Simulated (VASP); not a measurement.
# Al: convergence, energy along a vibration (SMASS = -2)

Al, Cmcm (no. 63), 2 atoms in the cell. PBEsol, energy along a line of displacements; PAW potentials Al (PBE set). VASP 6.6.1.

Wanted: harmonic frequency within 1 %.

Mode: transverse mode at X.

POSCAR:
```
Al
1.0
    2.0248050000      2.0248050000      0.0000000000
   -2.0248050000      2.0248050000      0.0000000000
    0.0000000000      0.0000000000      4.0496100000
Al
2
Direct
   -0.0197549888      0.0197549888      0.0000000000
    0.5197549888      0.4802450112      0.5000000000

    0.0200000000   0.0000000000   0.0000000000
   -0.0200000000   0.0000000000   0.0000000000
```

The series start from k mesh: 7 × 7 × 5; Cutoff (eV): 320; Step along the mode (Å): 0.02; Electronic threshold (eV): 1e-7; Smearing width (eV): 0.15; Precision and projection: Accurate, reciprocal space. Each series keeps the choices made before it.

## k mesh

| k mesh | Harmonic frequency (THz) | SCF iterations | Time (s) |
|---|---|---|---|
| 3 × 3 × 2 | 5.625 | 45 | 7.1 |
| 4 × 4 × 3 | 6.308 | 44 | 12 |
| 5 × 5 × 4 | 5.633 | 44 | 14 |
| 7 × 7 × 5 | 5.356 | 44 | 30 |
| 8 × 8 × 6 | 6.116 | 44 | 43 |
| 10 × 10 × 8 | 5.473 | 44 | 80 |
| 13 × 13 × 10 (reference) | 5.71 | 44 | 171 |

Chosen: 13 × 13 × 10; the next looser run already misses, so convergence isn't shown beyond this value.

## Cutoff (eV)

| Cutoff (eV) | Harmonic frequency (THz) | SCF iterations | Time (s) |
|---|---|---|---|
| 170 | 5.705 | 43 | 66 |
| 210 | 5.648 | 44 | 88 |
| 240 | 5.687 | 44 | 82 |
| 280 | 5.699 | 44 | 112 |
| 320 | 5.71 | 44 | 171 |
| 360 (reference) | 5.705 | 44 | 175 |

Chosen: 240, the loosest value from which every tighter one stays within half of the tolerance.

## Step along the mode (Å)

| Step along the mode (Å) | Harmonic frequency (THz) | SCF iterations | Time (s) |
|---|---|---|---|
| 0.08 | 5.699 | 46 | 103 |
| 0.04 | 5.681 | 44 | 92 |
| 0.02 | 5.687 | 44 | 82 |
| 0.01 (reference) | 5.665 | 43 | 77 |

Chosen: 0.04.

## Electronic threshold (eV)

| Electronic threshold (eV) | Harmonic frequency (THz) | SCF iterations | Time (s) |
|---|---|---|---|
| 0.001 | 5.682 | 40 | 68 |
| 0.0001 | 5.681 | 41 | 62 |
| 1e-5 | 5.681 | 42 | 66 |
| 1e-6 | 5.681 | 43 | 74 |
| 1e-7 | 5.681 | 44 | 92 |
| 1e-8 (reference) | 5.681 | 48 | 86 |

Chosen: 0.001.

## Smearing width (eV)

| Smearing width (eV) | Harmonic frequency (THz) | SCF iterations | Time (s) |
|---|---|---|---|
| 0.4 | 5.699 | 40 | 55 |
| 0.3 | 5.697 | 40 | 51 |
| 0.2 | 5.683 | 40 | 50 |
| 0.15 | 5.682 | 40 | 68 |
| 0.1 (reference) | 5.701 | 40 | 51 |

Chosen: 0.4.

## Precision and projection

| Precision and projection | Harmonic frequency (THz) | SCF iterations | Time (s) |
|---|---|---|---|
| Accurate, reciprocal space | 5.699 | 40 | 55 |
| Normal, reciprocal space | 5.694 | 40 | 35 |
| Normal, Auto | 5.684 | 40 | 51 |

Chosen: Normal, reciprocal space, the fastest of those that stay within half of the tolerance.

## All choices together

| Input | Harmonic frequency (THz) | Time (s) |
|---|---|---|
| defaults on a coarse mesh (naive) | 6.27 | 3.6 |
| chosen settings | 5.694 | 35 |
| reference settings throughout | 5.71 | 142 |

The chosen settings stay within the tolerance of the reference run, but the reference itself isn't shown to be converged in: k mesh.

## The input

INCAR:
```
SYSTEM = Al
GGA      = PS             ! functional
PREC     = Normal         ! precision mode
ENCUT    = 240            ! plane-wave cutoff, eV
EDIFF    = 0.001          ! SCF threshold, eV
ALGO     = Normal         ! electronic algorithm
LREAL    = .FALSE.        ! projectors in reciprocal space
LASPH    = .TRUE.         ! aspherical terms in the spheres
ISMEAR   = 1              ! smearing method
SIGMA    = 0.4            ! smearing width, eV
ISYM     = 0            
LWAVE    = .FALSE.        ! write WAVECAR
LCHARG   = .FALSE.        ! write CHGCAR
IBRION   = 0              ! ionic algorithm
SMASS    = -2           
POTIM    = 1              ! step
NSW      = 9              ! ionic steps
NELMIN   = 4            
KPAR     = 2             
```

KPOINTS:
```
Automatic mesh
0
Gamma
  13 13 10
  0 0 0
```

Commands:
```
cat potpaw_PBE.64/Al/POTCAR > POTCAR
mpirun -np 2 vasp_std > vasp.out
```

The chosen input took VASP 6.6.1 35 s on 2 cores (AMD EPYC 7R43 (Zen 3)), a shared host.
